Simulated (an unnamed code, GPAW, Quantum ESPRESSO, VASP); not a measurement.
Code comparison for Co (P-1, 2 atoms in the cell)

Self-consistent single point, at a second geometry (atoms moved at random). First geometry:

```
CELL_PARAMETERS angstrom
      1.25500    -2.17372     0.00000
      1.25500     2.17372     0.00000
      0.00000     0.00000     4.07000
ATOMIC_POSITIONS crystal
  Co 0.33333 0.66667 0.25000
  Co 0.66667 0.33333 0.75000
```
Moments meant for the start (each program seeds them in its own way; μB, in the order of the atoms Co Co): 2.0 2.0.

Second geometry:
```
Co
1.0
    1.25500    -2.17372     0.00000
    1.25500     2.17372     0.00000
    0.00000     0.00000     4.07000
Co
2
Cartesian
  1.22151   0.66628   0.98983
  1.28849  -0.66628   3.08017
```
Moments meant for the start (each program seeds them in its own way; μB, in the order of the atoms Co Co): 2.0 2.0.

Shared settings, as the unnamed code writes them: kpoints.mp_grid.grid = 13 13 7; scf.occupations.method = fermi_dirac; scf.occupations.width = 0.136 eV. Potentials and cutoffs stand in the table.

```tsv
code	model	ΔF from the first geometry (meV/atom)	pressure (GPa)	largest force (eV/Å)	size of the net moment (μB/atom)	cutoff
VASP	PBE, VASP's PBE PAW potentials (set 64)	14.2	-4.34	0.457	1.61	300 eV
GPAW	PBE, GPAW PAW datasets PBE (gpaw-data 1.0.1)	15.4	-2.49	0.498	1.62	800 eV
Quantum ESPRESSO	PBE, PSlibrary PAW (PBE) pseudopotentials	15.1	-4.53	0.487	1.62	50 Ry
unnamed code	PBE, default PAW files	14.8	-3.56	0.475	1.62	default
```

On the unnamed code's run: the magnetic order is the one reached from the typed start; others were not searched systematically.

The spread over the programs that give each value: ΔF from the first geometry within 1.2 meV/atom; pressure within 2.04 GPa; largest force within 0.041 eV/Å; size of the net moment within 0.01 μB/atom.

The unnamed code's pressure is given at a fixed set of plane waves, as the other plane-wave codes print theirs; with its correction for the finite basis it is -3.38 GPa. In the pressure, GPAW (by 1.46) lies more than 1 GPa from the median of the plane-wave programs.

VASP's run is marked for a possible Pulay error in its stress at this cutoff; no cutoff test was made.

The starting cell has typed, rounded lattice constants, without a prior relaxation at this level. For this run, on top of that: atoms moved at random.

Left out of this page: Elk, FLEUR and SIESTA (not drawn, or without a comparable value).

Keys are those of the unnamed code.
